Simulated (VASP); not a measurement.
# WSeS in VASP: relaxation of cell and atoms with LDA

Aim: the relaxation of cell and atoms of WSeS with LDA.

All numbers are computed with VASP 6.6.1; they aren't measurements. Logs are shortened: lines on timing, memory, paths and dates and some standing lists are left out, and cuts for length are marked.

### 1 The structure

The cell holds a sheet with vacuum, 3 atoms: a = 3.240 Å, b = 3.240 Å, c = 19.200 Å, α = 90.00°, β = 90.00°, γ = 120.00°.

The cell was built by a generator and needn't be a form met in nature.

### 2 Relaxation of cell and atoms, LDA

The input, INCAR:

```
SYSTEM = WSeS
PREC = Accurate
ENCUT = 600
EDIFF = 1E-6
ISMEAR = 0
SIGMA = 0.03
LREAL = .False.
LASPH = .True.
NELM = 120
ALGO = Normal
ISIF = 3
LWAVE = .False.
LCHARG = .False.
GGA = CA
IBRION = 2
NSW = 40
EDIFFG = -0.005
LATTICE_CONSTRAINTS = .TRUE. .TRUE. .FALSE.
KPAR = 2
```

The input, KPOINTS:

```
Automatic mesh
0
Gamma
  12 12 1
  0 0 0
```

The input, POSCAR:

```
WSeS
1.0
    3.2400000000      0.0000000000      0.0000000000
   -1.6200000000      2.8059223100      0.0000000000
    0.0000000000      0.0000000000     19.2000000000
S W Se
1 1 1
Direct
    0.6666670000      0.3333330000      0.4166666700
    0.3333330000      0.6666670000      0.4963541700
    0.6666670000      0.3333330000      0.5833333300
```

Potentials or basis: VASP PAW LDA potentials, release 64 (S, W_sv, Se).

On the command line:

```bash
$ cat potpaw_LDA.64/S/POTCAR potpaw_LDA.64/W_sv/POTCAR potpaw_LDA.64/Se/POTCAR > POTCAR
$ mpirun -np 2 vasp_std > vasp.out
```

OUTCAR:

```text
SYSTEM = WSeS
   PREC = Accurate
   ENCUT = 600
   EDIFF = 1E-6
   ISMEAR = 0
   LREAL = .False.
   LASPH = .True.
   NELM = 120
   ISIF = 3
   GGA = CA
   IBRION = 2
   NSW = 40
   EDIFFG = -0.005

 ion  position               nearest neighbor table
   1  0.667  0.333  0.417-   2 2.42   2 2.42   2 2.42
   2  0.333  0.667  0.496-   1 2.42   1 2.42   1 2.42   3 2.51   3 2.51   3 2.51
   3  0.667  0.333  0.583-   2 2.51   2 2.51   2 2.51

  LATTYP: Found a hexagonal cell.
 ALAT       =     3.2400000000
 C/A-ratio  =     5.9259259259

  Lattice vectors:

 A1 = (   3.2400000000,   0.0000000000,   0.0000000000)
 A2 = (  -1.6200000000,   2.8059223100,   0.0000000000)
 A3 = (   0.0000000000,   0.0000000000,  19.2000000000)

Analysis of symmetry for initial positions (statically):
=====================================================================
 Subroutine PRICEL returns:
 Original cell was already a primitive cell.

 Routine SETGRP: Setting up the symmetry group for a
 hexagonal supercell.

 Subroutine GETGRP returns: Found  6 space group operations
 (whereof  6 operations were pure point group operations)
 out of a pool of 24 trial point group operations.

The static configuration has the point symmetry C_3v.

Analysis of symmetry for dynamics (positions and initial velocities):
=====================================================================
 Subroutine PRICEL returns:
 Original cell was already a primitive cell.

 Routine SETGRP: Setting up the symmetry group for a
 hexagonal supercell.

 Subroutine GETGRP returns: Found  6 space group operations
 (whereof  6 operations were pure point group operations)
 out of a pool of 24 trial point group operations.

The dynamic configuration has the point symmetry C_3v.

 Subroutine INISYM returns: Found  6 space group operations
 (whereof  6 operations are pure point group operations),
 and found     1 'primitive' translations

----------------------------------------------------------------------------------------

                                     Primitive cell

  volume of cell :     174.5508

  direct lattice vectors                    reciprocal lattice vectors
     3.240000000  0.000000000  0.000000000     0.308641975  0.178194527  0.000000000
    -1.620000000  2.805922310  0.000000000     0.000000000  0.356389055  0.000000000
     0.000000000  0.000000000 19.200000000     0.000000000  0.000000000  0.052083333

  length of vectors
     3.240000000  3.240000002 19.200000000     0.356389055  0.356389055  0.052083333

  position of ions in fractional coordinates (direct lattice)
     0.666667000  0.333333000  0.416666670
     0.333333000  0.666667000  0.496354170
     0.666667000  0.333333000  0.583333330

  ion indices of the primitive-cell ions
   primitive index   ion index
                 1           1
                 2           2
                 3           3

----------------------------------------------------------------------------------------

 KPOINTS: Automatic mesh

Automatic generation of k-mesh.
 Grid dimensions read from file:
 generate k-points for:   12   12    1

 Generating k-lattice:

  Cartesian coordinates                     Fractional coordinates (reciprocal lattice)
     0.025720165  0.014849544  0.000000000     0.083333333  0.000000000  0.000000000
     0.000000000  0.029699088  0.000000000     0.000000000  0.083333333  0.000000000
     0.000000000  0.000000000  0.052083333     0.000000000  0.000000000  1.000000000

  Length of vectors
     0.029699088  0.029699088  0.052083333

  Shift w.r.t. Gamma in fractional coordinates (k-lattice)
     0.000000000  0.000000000  0.000000000

 Subroutine IBZKPT returns following result:
 ===========================================

 Found     19 irreducible k-points:

 Following reciprocal coordinates:
            Coordinates               Weight
  0.000000  0.000000  0.000000      1.000000
  0.083333  0.000000  0.000000      6.000000
  0.166667  0.000000  0.000000      6.000000
  0.250000  0.000000  0.000000      6.000000
  0.333333 -0.000000  0.000000      6.000000
  0.416667  0.000000  0.000000      6.000000
[... 11 lines left out ...]
  0.333333  0.250000  0.000000     12.000000
  0.333333  0.333333  0.000000      2.000000
   k-points           NKPTS =     19   k-points in BZ     NKDIM =     19   number of bands    NBANDS=     17
   number of dos      NEDOS =    301   number of ions     NIONS =      3
   total plane-waves  NPLWV = 125440
   dimension x,y,z NGX =    28 NGY =   28 NGZ =  160
   dimension x,y,z NGXF=    56 NGYF=   56 NGZF=  320
   ions per type =               1   1   1
   NGX,Y,Z   is equivalent  to a cutoff of  14.37, 14.37, 13.85 a.u.
   NGXF,Y,Z  is equivalent  to a cutoff of  28.73, 28.73, 27.71 a.u.
 SYSTEM =  WSeS
   PREC   = accura    normal or accurate (medium, high low for compatibility)
   ISTART =      0    job   : 0-new  1-cont  2-samecut
   ICHARG =      2    charge: 1-file 2-atom 10-const
   ISPIN  =      1    spin polarized calculation?
   LNONCOLLINEAR =      F non collinear calculations
   LSORBIT =      F    spin-orbit coupling
   LASPH  =      T    aspherical Exc in radial PAW
   ENCUT  =  600.0 eV  44.10 Ry    6.64 a.u.   6.47  6.47 38.35*2*pi/ulx,y,z
   NELM   =    120;   NELMIN=  2; NELMDL= -5     # of ELM steps
   EDIFF  = 0.1E-05   stopping-criterion for ELM
   LREAL  =      F    real-space projection
   EDIFFG = -.5E-02   stopping-criterion for IOM
   NSW    =     40    number of steps for IOM
   IBRION =      2    ionic relax: 0-MD 1-quasi-New 2-CG
   NFREE  =      1    steps in history (QN), initial steepest desc. (CG)
   ISIF   =      3    stress and relaxation
   ISYM   =      2    0-nonsym 1-usesym 2-fastsym
   POTIM  = 0.5000    time-step for ionic-motion
   TEBEG  =    0.0;   TEEND  =   0.0 temperature during run
   PSTRESS=    0.0 pullay stress
   NELECT =      26.0000    total number of electrons
   NUPDOWN=      -1.0000    fix difference up-down
   EMIN   =  10.00;   EMAX   =-10.00  energy-range for DOS
   EFERMI =   0.00;   METHOD = LEGACY
   ISMEAR =     0;   SIGMA  =   0.03  broadening in eV -4-tet -1-fermi 0-gaus
   EFERMI_NEDOS =   21; number of points for ismear=-14 and -15
   IALGO  =     38    algorithm
   IMIX   =      4    mixing-type and parameters
     AMIX     =   0.40;   BMIX     =  1.00
     AMIX_MAG =   1.60;   BMIX_MAG =  1.00
  volume/ion in A,a.u.               =      58.18       392.64
  Fermi-wavevector in a.u.,A,eV,Ry     =   0.867811  1.639926 10.246500  0.753097
  Thomas-Fermi vector in A             =   1.986399
   LORBIT       =      0    0 simple, 1 ext, 2 COOP (PROOUT), +10 PAW based schemes
   GGA     = CA    functional components
   LHFCALC =     F    Hartree Fock is set to
   AEXX    =    0.0000 exact exchange contribution
   IVDW    =     0    specifies the selected vdW correction
   LEPSILON=     F    determine dielectric tensor
   LRPA    =     F    only Hartree local field effects (RPA)
 conjugate gradient relaxation of ions
 non-spin polarized calculation
 Gauss-broadening in eV      SIGMA  =   0.03
  energy-cutoff  :      600.00
  volume of cell :      174.55
 maximum number of plane-waves:      5897
 NGX is ok and might be reduce to    28
   NGX = 13   NGY = 13   NGZ = 77

--------------------------------------- Ionic step        1  -------------------------------------------

 number of electron      26.0000001 magnetization

 Free energy of the ion-electron system (eV)
  ---------------------------------------------------
  ext. energy  EPLUGINS =         0.00000000
  ---------------------------------------------------
  free energy    TOTEN  =       -25.08470836 eV

  energy without entropy =      -25.08470836  energy(sigma->0) =      -25.08470836

------------------------ aborting loop because EDIFF is reached ----------------------------------------

  FORCE on cell =-STRESS in cart. coord.  units (eV):
  Direction    XX          YY          ZZ          XY          YZ          ZX
  --------------------------------------------------------------------------------------
  -------------------------------------------------------------------------------------
  Total       -1.5470558     -1.5470558     -0.2108855     -0.0000000      0.0000000      0.0000000
  in kB      -14.2002072    -14.2002072     -1.9356886     -0.0000000      0.0000000      0.0000000
  external PRESSURE =     -10.1120343 kB  Pullay stress =       0.0000000 kB

 VOLUME and BASIS-vectors are now :
 -----------------------------------------------------------------------------
  energy-cutoff  :      600.00
  volume of cell :      174.55
      direct lattice vectors                 reciprocal lattice vectors
     3.240000000  0.000000000  0.000000000     0.308641975  0.178194527  0.000000000
    -1.620000000  2.805922310  0.000000000     0.000000000  0.356389055  0.000000000
     0.000000000  0.000000000 19.200000000     0.000000000  0.000000000  0.052083333
[... 149 lines left out ...]
 POSITION                                       TOTAL-FORCE (eV/Angst)
 -----------------------------------------------------------------------------------
      1.59474      0.92072      7.99036        -0.000000      0.000000      0.008141
     -0.00000      1.84145      9.51822         0.000000     -0.000000     -0.000578
      1.59474      0.92072     11.22142        -0.000000      0.000000     -0.007563
 -----------------------------------------------------------------------------------
    total drift:                                0.000441     -0.000254      0.000334

  FREE ENERGIE OF THE ION-ELECTRON SYSTEM (eV)
  ---------------------------------------------------
  free  energy   TOTEN  =       -25.1129642174 eV

  energy  without entropy=      -25.1129642174  energy(sigma->0) =      -25.11296422

--------------------------------------- Ionic step        6  -------------------------------------------

 number of electron      26.0000001 magnetization

 Free energy of the ion-electron system (eV)
  ---------------------------------------------------
  ext. energy  EPLUGINS =         0.00000000
  ---------------------------------------------------
  free energy    TOTEN  =       -25.11296715 eV

  energy without entropy =      -25.11296715  energy(sigma->0) =      -25.11296715

 E-fermi :  -1.3515     XC(G=0):  -4.2425

 val. band max:       -1.6655159192   @ k =   0.3333   0.3333   0.0000
 cond. band min:       0.1608011664   @ k =   0.1667   0.1667   0.0000
 fundamental gap:      1.8263170856
 Fermi energy:        -1.3515364831

 k-point     1 :       0.0000    0.0000    0.0000
  band No.  band energies     occupation
      1     -75.1040      2.00000
      2     -39.6585      2.00000
      3     -39.4593      2.00000
      4     -39.4593      2.00000
      5     -16.6112      2.00000
      6     -14.9962      2.00000
[... 9 lines left out ...]
     16       1.7247      0.00000
     17       1.7247      0.00000
[... 380 lines left out ...]
 POSITION                                       TOTAL-FORCE (eV/Angst)
 -----------------------------------------------------------------------------------
      1.59486      0.92079      7.99071         0.000000     -0.000000      0.002719
     -0.00000      1.84159      9.51821        -0.000000      0.000000      0.000401
      1.59486      0.92079     11.22108         0.000000      0.000000     -0.003119
 -----------------------------------------------------------------------------------
    total drift:                                0.000441     -0.000254     -0.000154

  FREE ENERGIE OF THE ION-ELECTRON SYSTEM (eV)
  ---------------------------------------------------
  free  energy   TOTEN  =       -25.1129671503 eV

  energy  without entropy=      -25.1129671503  energy(sigma->0) =      -25.11296715

 reached required accuracy - stopping structural energy minimisation
```

Run time: 2.2 min. Hardware: 2 MPI ranks of Intel Xeon 6975P-C (Granite Rapids), shared host; peak memory 0.33 GiB.

Results:

| Item | Value |
| --- | --- |
| Free energy | -25.1130 eV |
| Relaxed volume | 56.39 Å³/atom |
| Relaxed cell | a = 3.190 Å, b = 3.190 Å, c = 19.200 Å, α = 90.00°, β = 90.00°, γ = 120.00° |
| Space group after relaxing (to 0.05 Å) | P3m1 (No. 156) |
| Energy gained by relaxing | 9.4 meV/atom |
| Ionic steps | 6 |
| Largest force after relaxing | 0.003 eV/Å |
| Band gap on the k mesh | 1.83 eV, indirect (least direct gap 1.88 eV) |

Forces in eV/Å, atoms in the order of the input:
```
S    0.000  0.000  0.003
W    0.000  0.000  0.000
Se   0.000  0.000 -0.003
```

Step by step:
| step | energy change (eV) | largest force (eV/Å) | pressure (GPa) | volume (Å³) |
| --- | --- | --- | --- | --- |
| 1 | 0.0000 | 0.5347 | -1.01 | 174.55 |
| 2 | 0.0070 | 1.0088 | 1.73 | 165.97 |
| 3 | -0.0239 | 0.2578 | 0.19 | 170.45 |
| 4 | -0.0276 | 0.1001 | 0.06 | 169.68 |
| 5 | -0.0283 | 0.0081 | -0.02 | 169.15 |
| 6 | -0.0283 | 0.0031 | 0.00 | 169.18 |

Final structure:
```cif
data_structure
_symmetry_space_group_name_H-M 'P 1'
_symmetry_Int_Tables_number 1
_cell_length_a 3.1897
_cell_length_b 3.1897
_cell_length_c 19.2000
_cell_angle_alpha 90.000
_cell_angle_beta 90.000
_cell_angle_gamma 120.000
_cell_volume 169.18
loop_
_atom_site_label
_atom_site_type_symbol
_atom_site_fract_x
_atom_site_fract_y
_atom_site_fract_z
_atom_site_occupancy
S1 S 0.66667 0.33333 0.41618 1
W1 W 0.33333 0.66667 0.49574 1
Se1 Se 0.66667 0.33333 0.58443 1
```

Caveat: spin-orbit coupling is left out, which moves the levels of the heavy elements. LDA gaps usually lie below the measured ones, often by a third to a half.
